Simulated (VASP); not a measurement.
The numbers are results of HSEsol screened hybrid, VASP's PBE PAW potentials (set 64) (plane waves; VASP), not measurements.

The input files of a VASP run:

**KPOINTS**
```
Automatic mesh
0
Gamma
6 6 6
0 0 0
```

**POSCAR**
```
TlBr
1
    4.0877411883     0.0000000000     0.0000000000
    0.0000000000     4.0877411883     0.0000000000
    0.0000000000     0.0000000000     4.0877411883
Tl Br
1 1
Direct
  0.0000000000   0.0000000000   0.0000000000
  0.5000000000   0.5000000000   0.5000000000
```

INCAR:
```
AEXX = 0.25
ISMEAR = 0   ! Gaussian
PREC = Accurate
GGA = PS
SIGMA = 0.05
PRECFOCK = Fast
LCHARG = F
NELM = 60   ! most electronic steps
SYSTEM = TlBr
EDIFF = 1E-6   ! SCF stop (eV)
ISYM = 3
ENCUT = 520
ISIF = 2   ! forces and stress, cell fixed
ALGO = Normal
HFSCREEN = 0.2
LREAL = F
LWAVE = F
LMAXMIX = 4
LASPH = T
LHFCALC = T
```

POTCAR, in this order: Tl_d Br (PBE.64 set). Program: vasp_std. Read from the step before: WAVECAR.

What VASP printed:

OUTCAR:
```
 ion  position               nearest neighbor table
   1  0.000  0.000  0.000-
   2  0.500  0.500  0.500-
  LATTYP: Found a simple cubic cell.
 ALAT       =     4.0877411883
 Subroutine PRICEL returns:
 Original cell was already a primitive cell.
 Subroutine GETGRP returns: Found 48 space group operations
The static configuration has the point symmetry O_h .
The dynamic configuration has the point symmetry O_h .
 Subroutine INISYM returns: Found 48 space group operations
 Subroutine IBZKPT returns following result:
 Found     20 irreducible k-points:

 Following reciprocal coordinates:
            Coordinates               Weight
  0.000000  0.000000  0.000000      1.000000
  0.166667  0.000000  0.000000      6.000000
  0.333333  0.000000  0.000000      6.000000
  0.500000  0.000000  0.000000      3.000000
  0.166667  0.166667  0.000000     12.000000
  0.333333  0.166667  0.000000     24.000000
  0.500000  0.166667  0.000000     12.000000
  0.333333  0.333333  0.000000     12.000000
  0.500000  0.333333  0.000000     12.000000
  0.500000  0.500000  0.000000      3.000000
  0.166667  0.166667  0.166667      8.000000
  0.333333  0.166667  0.166667     24.000000
  0.500000  0.166667  0.166667     12.000000
  0.333333  0.333333  0.166667     24.000000
  0.500000  0.333333  0.166667     24.000000
  0.500000  0.500000  0.166667      6.000000
  0.333333  0.333333  0.333333      8.000000
  0.500000  0.333333  0.333333     12.000000
  0.500000  0.500000  0.333333      6.000000
  0.500000  0.500000  0.500000      1.000000
 Subroutine IBZKPT_HF returns following result:
   k-points           NKPTS =     20   k-points in BZ     NKDIM =    216   number of bands    NBANDS=     14
   number of dos      NEDOS =    301   number of ions     NIONS =      2
   total plane-waves  NPLWV =  27000
...
```

File OSZICAR:
```
       N       E                     dE             d eps       ncg     rms          rms(c)
DAV:   1    -0.690390595839E+01   -0.69039E+01   -0.27001E-01   560   0.418E+00    0.608E-01
DAV:   2    -0.690686659800E+01   -0.29606E-02   -0.26953E-02   598   0.864E-01    0.333E-01
DAV:   3    -0.690636034082E+01    0.50626E-03   -0.14797E-03   702   0.302E-01    0.163E-01
DAV:   4    -0.690623206953E+01    0.12827E-03   -0.23298E-04   604   0.119E-01    0.882E-02
DAV:   5    -0.690619852768E+01    0.33542E-04   -0.45914E-05   608   0.524E-02    0.507E-02
DAV:   6    -0.690618502818E+01    0.13500E-04   -0.75850E-06   608   0.231E-02    0.285E-02
DAV:   7    -0.690618013746E+01    0.48907E-05   -0.32763E-06   584   0.142E-02    0.157E-02
DAV:   8    -0.690617861174E+01    0.15257E-05   -0.12351E-06   352   0.884E-03    0.894E-03
DAV:   9    -0.690617823962E+01    0.37212E-06   -0.55088E-07   280   0.641E-03
   1 F= -.69061782E+01 E0= -.69061782E+01  d E =-.415970E-12
```

File OUTCAR:
```
------------------------ aborting loop because EDIFF is reached ----------------------------------------
  FORCE on cell =-STRESS in cart. coord.  units (eV):
  Direction    XX          YY          ZZ          XY          YZ          ZX
  --------------------------------------------------------------------------------------
  Total       -0.9763829     -0.9763829     -0.9763829      0.0000000      0.0000000      0.0000000
  in kB      -22.9023783    -22.9023783    -22.9023783      0.0000000      0.0000000      0.0000000
  external PRESSURE =     -22.9023783 kB  Pullay stress =       0.0000000 kB
  volume of cell :       68.30
      direct lattice vectors                 reciprocal lattice vectors
     4.087741188  0.000000000  0.000000000     0.244633883  0.000000000  0.000000000
     0.000000000  4.087741188  0.000000000     0.000000000  0.244633883  0.000000000
     0.000000000  0.000000000  4.087741188     0.000000000  0.000000000  0.244633883
  FREE ENERGIE OF THE ION-ELECTRON SYSTEM (eV)
  ---------------------------------------------------
  free  energy   TOTEN  =        -6.9061782396 eV

  energy  without entropy=       -6.9061782396  energy(sigma->0) =       -6.90617824

  exchange ACFDT corr.  =         0.00000000  see jH, gK, PRB 81, 115126
```
(Selected blocks of OUTCAR.)

### OUTCAR
```
 val. band max:        0.9099999814   @ k =   0.5000   0.0000   0.0000

 cond. band min:       3.5930446062   @ k =   0.5000   0.0000   0.0000


 Fermi energy:         1.1372850385

 k-point     1 :       0.0000    0.0000    0.0000
  band No.  band energies     occupation
      1     -13.7217      2.00000
      2     -10.3255      2.00000
      3     -10.3255      2.00000
      4     -10.1910      2.00000
      5     -10.1910      2.00000
      6     -10.1910      2.00000
      7      -3.7554      2.00000
      8      -0.3221      2.00000
      9      -0.3221      2.00000
     10      -0.3221      2.00000
     11       8.8792      0.00000
     12       8.9015      0.00000
     13       8.9015      0.00000
     14       8.9015      0.00000

 k-point     2 :       0.1667    0.0000    0.0000
  band No.  band energies     occupation
      1     -13.6722      2.00000
      2     -10.3237      2.00000
      3     -10.2990      2.00000
      4     -10.2026      2.00000
      5     -10.2026      2.00000
      6     -10.1900      2.00000
      7      -3.9752      2.00000
      8      -0.2174      2.00000
      9      -0.2174      2.00000
     10      -0.1528      2.00000
     11       6.8632      0.00000
     12       8.5688      0.00000
     13       8.5688      0.00000
     14       9.0664      0.00000

 k-point     3 :       0.3333    0.0000    0.0000
  band No.  band energies     occupation
      1     -13.5691      2.00000
      2     -10.3201      2.00000
      3     -10.2471      2.00000
      4     -10.2255      2.00000
      5     -10.2255      2.00000
      6     -10.1881      2.00000
      7      -4.4059      2.00000
      8       0.0067      2.00000
      9       0.0067      2.00000
     10       0.4009      2.00000
     11       4.6917      0.00000
     12       7.9080      0.00000
     13       7.9080      0.00000
     14       9.5813      0.00000

 k-point     4 :       0.5000    0.0000    0.0000
  band No.  band energies     occupation
...
```

Unless said otherwise, spin-orbit coupling is left out, though it shifts the bands of the heavy elements here.

The compound is TlBr in the CsCl type structure. This cell is one point of a volume scan, at 1.03 of the reference volume. The cell's shape comes from a PBE relaxation.
